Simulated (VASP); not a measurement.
Calculation: PBE GGA, VASP's PBE PAW potentials (set 64) (plane waves; VASP).

VASP input:

File KPOINTS:
```
Automatic mesh
0
Gamma
6 6 1
0 0 0
```

File POSCAR:
```
PbO
1.0
  3.9625180000   0.0000000000   0.0000000000
  0.0000000000   3.9625180000   0.0000000000
  0.0000000000   0.0000000000  16.3659340000
Pb O
2 2
Direct
  0.5000000000   0.0000000000   0.5722820000
  0.0000000000   0.5000000000   0.4277180000
  0.0000000000   0.0000000000   0.5000000000
  0.5000000000   0.5000000000   0.5000000000
```

### INCAR
```
ALGO=Normal
EDIFF=1E-8
ENCUT=400
GGA=PE
ISIF=2
ISMEAR=0
LASPH=.TRUE.
LCHARG=.FALSE.
LEPSILON=.TRUE.
LMAXMIX=4
LREAL=.FALSE.
LWAVE=.FALSE.
NELM=100
PREC=Accurate
SIGMA=0.01
SYSTEM=PbO
```

POTCAR, in this order: Pb_d O (PBE.64 set). Program: vasp_std.

The cell holds a wide vacuum, so values per volume refer to the whole cell.  Gaps are read on the run's mesh, which can miss a band edge. Unless said otherwise, spin-orbit coupling is left out, though it shifts the bands of the heavy elements here.

**Question.** What does the run give for the energy per atom (σ→0), largest force, band gap (on the k-mesh)?

**Answer.** 
The energy per atom (σ→0) is -5.359 eV/atom and the band gap (on the k-mesh) comes out as 2.63 eV. The largest force is 0.782 eV/Å.

**OSZICAR** (last steps of the linear response to an electric field, whose energies are not the total energy)
```
...
RMM:  13    -0.322889780127E+00   -0.60687E-04    0.65228E-05   768   0.222E-02    0.109E-03
RMM:  14    -0.322991176858E+00   -0.10140E-03   -0.84935E-05   816   0.115E-02    0.525E-04
RMM:  15    -0.322980008009E+00    0.11169E-04    0.67075E-05   808   0.552E-03    0.150E-04
RMM:  16    -0.322998262014E+00   -0.18254E-04   -0.12295E-04   820   0.248E-03    0.105E-04
RMM:  17    -0.322982127554E+00    0.16134E-04    0.49009E-05   863   0.119E-03    0.915E-05
RMM:  18    -0.322986474424E+00   -0.43469E-05   -0.37297E-05   753   0.651E-04    0.322E-05
RMM:  19    -0.322983135197E+00    0.33392E-05   -0.11947E-06   727   0.344E-04    0.165E-05
RMM:  20    -0.322984279410E+00   -0.11442E-05   -0.12753E-05   484   0.200E-04    0.599E-06
```

The cell is a sheet with vacuum, built from a generated structure and not relaxed here.
